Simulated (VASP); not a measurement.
```
CELL_PARAMETERS angstrom
      1.83595    -3.17995     0.00000
      1.83595     3.17995     0.00000
      0.00000     0.00000     6.21858
ATOMIC_POSITIONS crystal
  Sn 0.00000 0.00000 0.00000
  S  0.33333 0.66667 0.23501
  S  0.66667 0.33333 0.76499
```

Method: r2SCAN meta-GGA, VASP's PBE PAW potentials (set 64) (plane waves; VASP 6.6.1). Numerical set-up: 400 eV cut-off, 6×6×4 Γ-centred mesh, Gaussian smearing of 0.050 eV, potentials Sn_d S.

**Question.** What does the run give for the energy per atom (σ→0)?

**Answer.** 
```yaml
energy per atom (σ→0): -14.076 eV/atom
```

The compound is SnS2 in the 1T layered structure. It was relaxed first, which changed the volume by +7 %. The start is the result of an earlier pass.
